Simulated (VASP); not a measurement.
Here is the system:

```yaml
crystal:
  lattice:
    - [0.00000, 3.03969, 3.03969]
    - [3.03969, 0.00000, 3.03969]
    - [3.03969, 3.03969, 0.00000]
  atoms:
    - { symbol: Cd, position: [0.00000, 0.00000, 0.00000] }
    - { symbol: Se, position: [0.25000, 0.25000, 0.25000] }
```

All values below come from PBEsol GGA, VASP's PBE PAW potentials (set 64) (plane waves; VASP 6.6.1). Numerical set-up: 480 eV cut-off, 10×10×10 Γ-centred mesh, Gaussian smearing of 0.050 eV, potentials Cd Se.

Each row applies one change to this cell, which was relaxed at other settings and keeps the small stress of the first row; at a fixed cut-off the stress holds a Pulay part, so it need not integrate to ΔE exactly. Stress is in GPa, positive when the cell is compressed; gaps are those on the k-mesh, and 0.00 means metallic.

```csv
change,ΔE (meV/atom),σxx,σyy,σzz,"largest shear component, with its sign (GPa)",gap (eV)
none,0.0,0.37,0.37,0.37,0.00,0.49
shear strain γ_xy = +0.5 % with the ions relaxed,0.0,0.38,0.38,0.38,-0.12,0.47
shear strain γ_xy = -0.5 % with the ions relaxed,0.0,0.38,0.38,0.38,0.12,0.47
shear strain γ_xy = +1.0 % with the ions relaxed,0.2,0.38,0.38,0.38,-0.23,0.46
shear strain γ_xy = -1.0 % with the ions relaxed,0.2,0.38,0.38,0.38,0.23,0.46
shear strain γ_xy = +1.5 % with the ions relaxed,0.4,0.37,0.37,0.37,-0.35,0.45
shear strain γ_xy = -1.5 % with the ions relaxed,0.4,0.37,0.37,0.37,0.35,0.45
shear strain γ_xy = +2.0 % with the ions relaxed,0.8,0.37,0.37,0.37,-0.45,0.44
shear strain γ_xy = -2.0 % with the ions relaxed,0.8,0.37,0.37,0.37,0.45,0.44
shear strain γ_xy = +2.5 % with the ions relaxed,1.2,0.37,0.37,0.37,-0.56,0.43
shear strain γ_xy = -2.5 % with the ions relaxed,1.2,0.37,0.37,0.37,0.58,0.43
shear strain γ_xy = +3.0 % with the ions relaxed,1.8,0.37,0.37,0.36,-0.69,0.41
shear strain γ_xy = -3.0 % with the ions relaxed,1.8,0.37,0.37,0.36,0.69,0.41
```

Failed runs are left out, and for metals the shear rows, which the mesh's noise covers.

The compound is CdSe in the zinc blende structure, whereas wurtzite is the usual form.
